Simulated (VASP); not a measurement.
Input:

```
CELL_PARAMETERS angstrom
      1.86652    -3.23290     0.00000
      1.86652     3.23290     0.00000
      0.00000     0.00000     5.55364
ATOMIC_POSITIONS crystal
  Mn 0.00000 0.00000 0.50000
  Mn 0.00000 0.00000 0.00000
  As 0.33333 0.66667 0.25000
  As 0.66667 0.33333 0.75000
```
Starting moments (μB, in the order of the record's atoms Mn Mn As As): 3.2 3.2 -0.1 -0.1.

Method: revPBE GGA, VASP's PBE PAW potentials (set 64) (plane waves; VASP). Settings: 520 eV cut-off, 11×11×6 Γ-centred mesh, tetrahedra with Blöchl corrections, potentials Mn_pv As.

The cores are frozen, which limits the accuracy of field gradients.

**Question.** Give the principal components of the electric field gradient (V/Å²) and the asymmetry η at each nucleus.

**Answer.** 
```
atom   Vxx   Vyy    Vzz     η
----  ----  ----  -----  ----
Mn1   22.1  22.0  -44.1  0.00
Mn2   22.1  22.0  -44.1  0.00
As3   -8.6  -8.6   17.3  0.00
As4   -8.6  -8.6   17.3  0.00
```

The compound is MnAs in the NiAs type structure. It was relaxed first.
